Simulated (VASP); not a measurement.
Method: PBE GGA with D3 dispersion (Becke-Johnson damping), VASP's PBE PAW potentials (set 64) (plane waves; VASP).

A VASP calculation is set up with these files.

File POSCAR:
```
MoS2 on Ag
1
    8.3605740000     0.0000000000     0.0000000000
   -4.1802870000     7.2404690000     0.0000000000
    0.0000000000     0.0000000000    28.1574880000
Ag Mo S
36 7 14
Direct
  0.9998283258   0.9997642320   0.2648133675
  0.2223617068   0.1108071522   0.3514243912
  0.1111110000   0.2222220000   0.4365375835
  0.0029290850   0.0003366985   0.5220184832
  0.9999359061   0.3335046742   0.2648133675
  0.2225258478   0.4448875546   0.3514243912
  0.1105713534   0.5549703723   0.4373228484
  0.9974076135   0.3304039150   0.5220184832
  0.9997671157   0.6667120606   0.2645805340
  0.2217143865   0.7776646642   0.3509259385
  0.1113588416   0.8878129748   0.4370718731
  0.0008566659   0.6652516706   0.5241358063
  0.3334555952   0.0002292324   0.2643906006
  0.5559502777   0.1116186135   0.3509259385
  0.4443980189   0.2227616466   0.4373228484
  0.3343954288   0.0001892158   0.5219588810
  0.3335687680   0.3333970939   0.2648133675
  0.5562937006   0.4443855115   0.3517184999
  0.4455200252   0.5568798668   0.4370718731
  0.3329963015   0.3359253865   0.5220184832
  0.3331037676   0.6665603629   0.2643906006
  0.5556693358   0.7773837223   0.3509259385
  0.4444440000   0.8888890000   0.4361516700
  0.3331437842   0.6675402129   0.5219588810
  0.6667736371   0.9998774048   0.2643906006
  0.8884454454   0.1109712932   0.3514243912
  0.7764541332   0.2219741584   0.4370718731
  0.6657937871   0.9989375712   0.5219588810
  0.6669449449   0.3335658843   0.2645805340
  0.8889474885   0.4452401891   0.3517184999
  0.7777780000   0.5555560000   0.4396998813
  0.6643950047   0.3324763341   0.5241358063
  0.6666219394   0.6663890551   0.2645805340
  0.8880928109   0.7770402994   0.3517184999
  0.7783636277   0.8889349811   0.4373228484
  0.6680823294   0.6689389953   0.5241358063
  0.3486790611   0.2697317466   0.6740363738
  0.4910483151   0.6985097698   0.6741702417
  0.6348242302   0.1258725453   0.6741702417
  0.7777780000   0.5555560000   0.6745609457
  0.9210526854   0.9846539389   0.6740363738
  0.0636012534   0.4122803146   0.6740363738
  0.2074604547   0.8422846849   0.6741702417
  0.3014218103   0.4599314238   0.7299965313
  0.3020499055   0.4607561709   0.6180043010
  0.4444440000   0.8888890000   0.7300166565
  0.4444440000   0.8888890000   0.6181271419
  0.5863306907   0.3163741081   0.7299069539
  0.5883889131   0.3179116135   0.6186924150
  0.7300444174   0.7470033093   0.7299069539
  0.7295237005   0.7449450869   0.6186924150
  0.8734015762   0.1748233864   0.7299965313
  0.8725768291   0.1746267346   0.6180043010
  0.0169588919   0.6032895826   0.7299069539
  0.0154213865   0.6038102995   0.6186924150
  0.1585096136   0.0319111897   0.7299965313
  0.1587062654   0.0312830945   0.6180043010
```

File KPOINTS:
```
K-points
0
G
  4 4 1
0 0 0
```

**INCAR**
```
SYSTEM = MoS2 on Ag
PREC = Normal; ENCUT = 350; LREAL = Auto
LASPH = .TRUE.; SYMPREC = 1E-4
EDIFF = 1E-6; NELM = 100; NELMIN = 4
ALGO = Normal; LMAXMIX = 4
ISMEAR = 1; SIGMA = 0.1
GGA = PE; IVDW = 12
LWAVE = .FALSE.; LCHARG = .FALSE.; LORBIT = 11
LVHAR = .TRUE.
DIPOL = 0.5 0.5 0.5
LDIPOL = .TRUE.; IDIPOL = 3
```

POTCAR, in this order: Ag Mo S (PBE.64 set). Program: vasp_std. Read from the step before: WAVECAR.

Output of the run:

### OSZICAR
```
       N       E                     dE             d eps       ncg     rms          rms(c)
DAV:   1    -0.242759072555E+03   -0.24276E+03   -0.16904E-02  3742   0.925E-01    0.522E-01
DAV:   2    -0.243214199869E+03   -0.45513E+00   -0.75703E-01  3725   0.677E+00    0.263E+00
DAV:   3    -0.242750030547E+03    0.46417E+00   -0.48047E-01  3596   0.553E+00    0.381E-01
DAV:   4    -0.242745615189E+03    0.44154E-02   -0.11859E-02  2870   0.394E-01    0.191E-01
DAV:   5    -0.242744890351E+03    0.72484E-03   -0.26848E-03  2789   0.134E-01    0.124E-01
DAV:   6    -0.242744498023E+03    0.39233E-03   -0.35362E-04  2991   0.794E-02    0.587E-02
DAV:   7    -0.242744378806E+03    0.11922E-03   -0.19334E-04  2839   0.629E-02    0.168E-02
DAV:   8    -0.242744399763E+03   -0.20956E-04   -0.17833E-04  2614   0.271E-02    0.267E-02
DAV:   9    -0.242744400494E+03   -0.73069E-06   -0.29125E-06  2088   0.372E-03
   1 F= -.27004322E+03 E0= -.27004640E+03  d E =0.954549E-02
```

### OUTCAR
```
------------------------ aborting loop because EDIFF is reached ----------------------------------------
 Edisp (eV)  -27.29882
  FORCE on cell =-STRESS in cart. coord.  units (eV):
  Direction    XX          YY          ZZ          XY          YZ          ZX
  --------------------------------------------------------------------------------------
  Total      20.64037    20.64037   -10.35053     0.00000     0.00000     0.00000
  in kB      19.40132    19.40132    -9.72919     0.00000     0.00000     0.00000
  external pressure =        9.69 kB  Pullay stress =        0.00 kB
  volume of cell :     1704.50
      direct lattice vectors                 reciprocal lattice vectors
     8.360574000  0.000000000  0.000000000     0.119609012  0.069056300  0.000000000
    -4.180287000  7.240469000  0.000000000     0.000000000  0.138112600  0.000000000
     0.000000000  0.000000000 28.157488000     0.000000000  0.000000000  0.035514532
 POSITION                                       TOTAL-FORCE (eV/Angst)
 -----------------------------------------------------------------------------------
      4.17984      7.23876      7.45648         0.002498      0.005145      0.023134
      1.39587      0.80230      9.89523        -0.018793      0.010955      0.053364
      0.00000      1.60899     12.29180         0.000000      0.000000     -0.043312
      0.02308      0.00244     14.69873         0.016980     -0.013237      0.018085
      6.96589      2.41473      7.45648         0.003206     -0.004736      0.023134
      0.00069      3.22119      9.89523        -0.000091     -0.021753      0.053364
     -1.39550      4.01825     12.31391         0.005968      0.013286     -0.066438
      6.95772      2.39228     14.69873        -0.019953     -0.008086      0.018085
      5.57158      4.82731      7.44992         0.006431      0.006330      0.033606
     -1.39720      5.63066      9.88119         0.008500      0.003375      0.067993
     -2.78029      6.42818     12.30685        -0.012334      0.010074     -0.050737
     -2.77378      4.81673     14.75835         0.008067     -0.021178      0.041479
      2.78692      0.00166      7.44458         0.010102     -0.009822      0.030362
      4.18147      0.80817      9.88119        -0.001327     -0.009049      0.067993
      2.78421      1.61290     12.31391         0.008522     -0.011811     -0.066438
      2.79495      0.00137     14.69705        -0.034386      0.005396      0.010860
      1.39513      2.41395      7.45648        -0.005704     -0.000409      0.023134
      2.79328      3.21756      9.90351        -0.009807      0.003344      0.082527
      1.39689      4.03207     12.30685        -0.002558     -0.015719     -0.050737
      1.37978      2.43226     14.69873         0.002974      0.021323      0.018085
     -0.00147      4.82621      7.44458         0.003455      0.013660      0.030362
      1.39603      5.62862      9.88119        -0.007173      0.005674      0.067993
     -0.00000      6.43597     12.28094         0.000000      0.000000     -0.042873
     -0.00524      4.83330     14.69705         0.012520     -0.032477      0.010860
      1.39484      7.23958      7.44458        -0.013558     -0.003838      0.030362
      6.96402      0.80348      9.89523         0.018884      0.010798      0.053364
      5.56369      1.60720     12.30685         0.014892      0.005644     -0.050737
      1.39057      7.23278     14.69705         0.021866      0.027081      0.010860
      4.18164      2.41517      7.44992         0.002266     -0.008735      0.033606
      5.57088      3.22375      9.90351         0.002007     -0.010165      0.082527
      4.18029      4.02249     12.38084        -0.000000      0.000000     -0.169042
      4.16488      2.40728     14.75835        -0.022374      0.003603      0.041479
      2.78764      4.82497      7.44992        -0.008698      0.002405      0.033606
      4.17671      5.62614      9.90351         0.007799      0.006821      0.082527
      2.79156      6.43631     12.31391        -0.014490     -0.001475     -0.066438
      2.78919      4.84343     14.75835         0.014307      0.017575      0.041479
      1.78760      1.95298     18.97917         0.037835     -0.040228      0.077674
      1.18547      5.05754     18.98294         0.104397     -0.051913      0.100498
      4.78131      0.91138     18.98294        -0.007240      0.116367      0.100498
      4.18029      4.02249     18.99394         0.000000      0.000000      0.058108
      3.58439      7.12936     18.97917        -0.053756     -0.012652      0.077674
     -1.19171      2.98510     18.97917         0.015921      0.052880      0.077674
     -1.78650      6.09854     18.98294        -0.097157     -0.064454      0.100498
      0.59741      3.33012     20.55487        -0.012117      0.001929     -0.129935
      0.59922      3.33609     17.40145        -0.025345     -0.012008     -0.021086
     -0.00000      6.43597     20.55544         0.000000      0.000000     -0.039191
     -0.00000      6.43597     17.40491         0.000000      0.000000     -0.085050
      3.57953      2.29070     20.55235         0.013458      0.010900     -0.065487
      3.59031      2.30183     17.42082         0.074497     -0.014958     -0.098780
      2.98090      5.40865     20.55235         0.002710     -0.017105     -0.065487
      2.98515      5.39375     17.42082        -0.050203     -0.057037     -0.098780
      6.57133      1.26580     20.55487         0.004387     -0.011458     -0.129935
      6.56525      1.26438     17.40145         0.023072     -0.015946     -0.021086
     -2.38014      4.36810     20.55235        -0.016168      0.006205     -0.065487
     -2.39517      4.37187     17.42082        -0.024294      0.071995     -0.098780
      1.19183      0.23105     20.55487         0.007729      0.009529     -0.129935
      1.19610      0.22650     17.40145         0.002274      0.027954     -0.021086
 -----------------------------------------------------------------------------------
    total drift:                               -0.000001     -0.024359     -0.070957
  FREE ENERGIE OF THE ION-ELECTRON SYSTEM (eV)
  ---------------------------------------------------
  free  energy   TOTEN  =      -270.0432223745 eV

  energy  without entropy=     -270.0527678650  energy(sigma->0) =     -270.04640420

 total charge

# of ion       s       p       d       tot
------------------------------------------
    1        0.444   0.255   9.171   9.871
    2        0.435   0.324   9.167   9.926
    3        0.440   0.330   9.168   9.938
    4        0.443   0.275   9.179   9.897
    5        0.444   0.255   9.171   9.871
    6        0.435   0.324   9.167   9.926
    7        0.437   0.331   9.168   9.935
    8        0.443   0.275   9.179   9.897
    9        0.445   0.255   9.172   9.872
   10        0.437   0.324   9.167   9.928
   11        0.437   0.331   9.168   9.936
   12        0.441   0.293   9.166   9.901
   13        0.445   0.255   9.171   9.871
   14        0.437   0.324   9.167   9.928
   15        0.437   0.331   9.168   9.935
   16        0.446   0.273   9.180   9.899
   17        0.444   0.255   9.171   9.871
   18        0.437   0.321   9.168   9.925
   19        0.437   0.331   9.168   9.936
   20        0.443   0.275   9.179   9.897
   21        0.445   0.255   9.171   9.871
   22        0.437   0.324   9.167   9.928
   23        0.438   0.332   9.168   9.938
   24        0.446   0.273   9.180   9.899
   25        0.445   0.255   9.171   9.871
   26        0.435   0.324   9.167   9.926
...
```
(Selected blocks of OUTCAR.)

This is a static run: its electronic loop converged, but the geometry isn't fully relaxed, with forces up to 0.17 eV/Å.

The cell is a stack of two materials on one in-plane lattice, with the silver compressed in plane to fit the MoS2.
